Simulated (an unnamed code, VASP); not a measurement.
# One calculation of NaRh, two programs

```
Rh Na
1.0
     3.21656    0.00000    0.00000
     0.00000    3.21656    0.00000
     0.00000    0.00000    3.21656
Rh Na
1 1
Cartesian
  1.6083 1.6083 1.6083
  0.0000 0.0000 0.0000
```

The cell was built by a generator and needn't be a form met in nature.

Alike in both runs: task single point; functional PBE; k mesh 6 × 6 × 6; occupations fermi-dirac, width 0.056 eV; no spin polarisation.

```csv
,VASP,unnamed code
version,VASP 6.6.1,unnamed code
potentials or method,"VASP PAW PBE potentials, release 64 (Rh_pv, Na_pv)",PAW plane waves
plane-wave cutoff (eV),520,420
valence electrons in the cell,22,26
```

The unnamed code gave:

- gap on the k mesh at the Fermi level (eV): none
- pressure (GPa): 3.2

What did VASP give for the same quantities?

gap on the k mesh at the Fermi level (eV): none; pressure (GPa): 3.4.

A gap of «none» marks a metal or a gap that the smearing closes. With one functional, cell and mesh, what is left measures potentials, basis and numerics. The two sets of potentials don't hold the same shells in valence.

Cost of the runs:

|  | VASP | unnamed code |
| --- | --- | --- |
| wall time | not given | 0.47 s |
| run on | 1 core | 1 thread |
| processor | Intel Xeon Platinum 8375C (Ice Lake) | AMD EPYC 9R45 (Zen 5) |
| launch command | `mpirun -np 1 vasp_std > vasp.out` | `dft run input.yaml --threads 1 --pin off --max-ram 2560MiB --backend cpu --events-out ev --progress --plain --runs-dir out` |

Each run was timed once on a host shared with other jobs, which can slow it. A time includes anything else that the run computed. The unnamed code was a development build. These times show the scale of the cost.
